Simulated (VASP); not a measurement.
These are optB88-vdW, VASP's PBE PAW potentials (set 64) (plane waves; VASP) values and carry that method's errors.

VASP ran on this input.

File POSCAR:
```
Sr
4.182040
  0.0000000000   0.7071066993   0.7071066993
  0.7071066993   0.0000000000   0.7071066993
  0.7071066993   0.7071066993   0.0000000000
Sr
1
direct
  0.0000000000   1.0000000000   1.0000000000
```

### INCAR
```
AGGAC = 0.0
ALGO = Normal
EDIFF = 1E-7
ENCUT = 520
GGA = BO
ICHARG = 11
ISMEAR = 0
LASPH = .TRUE.
LCHARG = .FALSE.
LMAXMIX = 4
LORBIT = 11
LREAL = .FALSE.
LUSE_VDW = .TRUE.
LWAVE = .FALSE.
NELM = 100
PARAM1 = 0.1833333333
PARAM2 = 0.22
PREC = Accurate
SIGMA = 0.05
SYSTEM = Sr
```

KPOINTS:
```
k-points along high-symmetry lines
15
Line-mode
Reciprocal
  0.000000   0.000000   0.000000 ! GAMMA
  0.500000   0.000000   0.500000 ! X

  0.500000   0.000000   0.500000 ! X
  0.625000   0.250000   0.625000 ! U

  0.375000   0.375000   0.750000 ! K
  0.000000   0.000000   0.000000 ! GAMMA

  0.000000   0.000000   0.000000 ! GAMMA
  0.500000   0.500000   0.500000 ! L

  0.500000   0.500000   0.500000 ! L
  0.500000   0.250000   0.750000 ! W

  0.500000   0.250000   0.750000 ! W
  0.500000   0.000000   0.500000 ! X
```

POTCAR, in this order: Sr_sv (PBE.64 set). Program: vasp_std. Read from the step before: CHGCAR.

Output of the run:

OUTCAR:
```
 ion  position               nearest neighbor table
   1  0.000  0.000  0.000-
  LATTYP: Found a face centered cubic cell.
 ALAT       =     5.9142970016
 Subroutine PRICEL returns:
 Original cell was already a primitive cell.
 Subroutine GETGRP returns: Found 48 space group operations
The static configuration has the point symmetry O_h .
The dynamic configuration has the point symmetry O_h .
 Subroutine INISYM returns: Found 48 space group operations
   k-points           NKPTS =     90   k-points in BZ     NKDIM =     90   number of bands    NBANDS=      9
   number of dos      NEDOS =    301   number of ions     NIONS =      1
   total plane-waves  NPLWV =  32768
   dimension x,y,z NGX =    32 NGY =   32 NGZ =   32
   dimension x,y,z NGXF=    64 NGYF=   64 NGZF=   64
   ions per type =               1
   PREC   = accura    normal or accurate (medium, high low for compatibility)
   ISTART =      0    job   : 0-new  1-cont  2-samecut
   ICHARG =     11    charge: 1-file 2-atom 10-const
   ISPIN  =      1    spin polarized calculation?
   LNONCOLLINEAR =      F non collinear calculations
   LSORBIT =      F    spin-orbit coupling
   INIWAV =      1    electr: 0-lowe 1-rand  2-diag
   ENCUT  =  520.0 eV  38.22 Ry    6.18 a.u.   7.78  7.78  7.78*2*pi/ulx,y,z
   NELM   =    100;   NELMIN=  2; NELMDL= -5     # of ELM steps
   EDIFF  = 0.1E-06   stopping-criterion for ELM
   LREAL  =      F    real-space projection
   NLSPLINE    = F    spline interpolate recip. space projectors
   LMAXMIX     =    4 max onsite mixed and CHGCAR
   VOSKOWN=      0    Vosko Wilk Nusair interpolation
   EDIFFG = 0.1E-05   stopping-criterion for IOM
   NSW    =      0    number of steps for IOM
   NBLOCK =      1;   KBLOCK =      1    inner block; outer block
   IBRION =     -1    ionic relax: 0-MD 1-quasi-New 2-CG
   NFREE  =      0    steps in history (QN), initial steepest desc. (CG)
   ISIF   =      2    stress and relaxation
   ISYM   =      2    0-nonsym 1-usesym 2-fastsym
   TEIN   =    0.0    initial temperature
   TEBEG  =    0.0;   TEEND  =   0.0 temperature during run
   SMASS  =  -3.00    Nose mass-parameter (am)
...
```

OSZICAR:
```
       N       E                     dE             d eps       ncg     rms          rms(c)
DAV:   1     0.393527702625E+02    0.39353E+02   -0.49579E+03  1620   0.962E+02
DAV:   2     0.192580396114E+01   -0.37427E+02   -0.36847E+02  1812   0.163E+02
DAV:   3     0.489287479749E+00   -0.14365E+01   -0.14307E+01  2473   0.271E+01
DAV:   4     0.448410125088E+00   -0.40877E-01   -0.40768E-01  2337   0.414E+00
DAV:   5     0.447637450462E+00   -0.77267E-03   -0.77258E-03  2591   0.356E-01
DAV:   6     0.447633509217E+00   -0.39412E-05   -0.39410E-05  2284   0.242E-02
DAV:   7     0.447633472846E+00   -0.36371E-07   -0.36524E-07  2551   0.163E-03
   1 F= 0.44763347E+00 E0= 0.44885435E+00  d E =-.244175E-02
```

File OUTCAR:
```
 val. band max:        1.7551428749   @ k =   0.5000   0.3393   0.6607

 cond. band min:       1.7723609306   @ k =   0.5000   0.3571   0.6429



 k-point     1 :       0.0000    0.0000    0.0000
  band No.  band energies     occupation
      1     -34.8611      2.00000
      2     -16.7216      2.00000
      3     -16.7216      2.00000
      4     -16.7216      2.00000
      5      -2.0182      2.00000
      6       4.0546      0.00000
      7       4.0546      0.00000
      8       4.0546      0.00000
      9       5.5818      0.00000

 k-point     2 :       0.0357    0.0000    0.0357
  band No.  band energies     occupation
      1     -34.8608      2.00000
      2     -16.7247      2.00000
      3     -16.7227      2.00000
      4     -16.7227      2.00000
      5      -1.9887      2.00000
      6       4.0096      0.00000
      7       4.0692      0.00000
      8       4.0692      0.00000
      9       5.5347      0.00000

 k-point     3 :       0.0714    0.0000    0.0714
  band No.  band energies     occupation
      1     -34.8599      2.00000
      2     -16.7338      2.00000
      3     -16.7260      2.00000
      4     -16.7260      2.00000
      5      -1.9011      2.00000
      6       3.8835      0.00000
      7       4.1132      0.00000
      8       4.1132      0.00000
      9       5.3777      0.00000

 k-point     4 :       0.1071    0.0000    0.1071
  band No.  band energies     occupation
      1     -34.8584      2.00000
      2     -16.7483      2.00000
      3     -16.7313      2.00000
      4     -16.7313      2.00000
      5      -1.7572      2.00000
      6       3.6977      0.00000
      7       4.1869      0.00000
      8       4.1869      0.00000
      9       5.1382      0.00000

 k-point     5 :       0.1429    0.0000    0.1429
  band No.  band energies     occupation
      1     -34.8564      2.00000
      2     -16.7674      2.00000
      3     -16.7383      2.00000
      4     -16.7383      2.00000
...
```

The density is held fixed in this step, so its total energy and stress have no physical meaning.

The crystal is Sr in the fcc structure, a metal. The "val. band max" and "cond. band min" in OUTCAR are levels on either side of the Fermi level at neighbouring k-points of the path, so the small difference between them comes from the spacing of the points and is no band gap. It was relaxed first, which changed the volume by -8 %.
